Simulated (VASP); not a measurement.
VASP runs on HfAu (space group P4/nmm) share one base input (PBEsol GGA, plane waves, VASP's PBE PAW potentials (set 64)) and change the settings named in each case.

### INCAR
```
SYSTEM = HfAu
GGA = PS   # PBEsol
LWAVE = .FALSE.
ALGO = Normal
LASPH = .TRUE.   # aspherical one-centre terms
LCHARG = .FALSE.
PREC = Accurate
EDIFF = 1E-6   # SCF stop (eV)
ISIF = 2   # forces and stress, cell fixed
NELM = 100   # most electronic steps
ENCUT = 300
ISMEAR = 0
LMAXMIX = 6
SIGMA = 0.1   # width (eV)
LREAL = .FALSE.   # projection in real space or not
```

File KPOINTS:
```
Automatic mesh
0
Gamma
8 8 4
0 0 0
```

### POSCAR
```
HfAu
3.483860
  1.0000000000   0.0000000000   0.0000000000
  0.0000000000   1.0000000000   0.0000000000
  0.0000000000   0.0000000000   1.8142290448
Hf Au
2 2
Cart
  0.0000000000   0.5000000000   1.5449611700
  0.5000000000   0.0000000000   0.2692678748
  0.0000000000   0.5000000000   0.6738590941
  0.5000000000   0.0000000000   1.1403699507
```

POTCAR, in this order: Hf_pv Au (PBE.64 set). Program: vasp_std.

```csv
change,E(σ→0) (eV/atom),pressure (GPa),largest force (eV/Å),−TS (eV)
base run,-7.7955,-3.85,0.073,-0.0159
"GGA removed, POTCAR Hf_pv Au (LDA.64 set)",-8.1423,-7.47,0.098,-0.0157
"GGA_COMPAT = .FALSE., LNONCOLLINEAR = .TRUE., LSORBIT = .TRUE., MAGMOM = 0.0 0.0 0.0 0.0 0.0 0.0 0.0 0.0 0.0 0.0 0.0 0.0, program vasp_ncl",-8.2875,-4.51,0.134,-0.0158
KPOINTS 5×5×3 Γ-centred mesh,-7.7932,-4.10,0.016,-0.0154
```
 Energies of different potentials or functionals have different zeros.  Unless said otherwise, spin-orbit coupling is left out, though it shifts the bands of the heavy elements here. At 300 eV the pressure can carry a Pulay error.

Left out are runs that ran out of time, are held back, or changed the cell or the kind of run, fixed moments of cells without a moment, rows past the twelfth, gaps on odd meshes, pressures of charged cells and columns that move by less than the noise.

The structure comes from a computed database's HfAu entry (P4/nmm); how it stands against other phases isn't given here. The cell was not relaxed at this level, forces remain on its atoms.
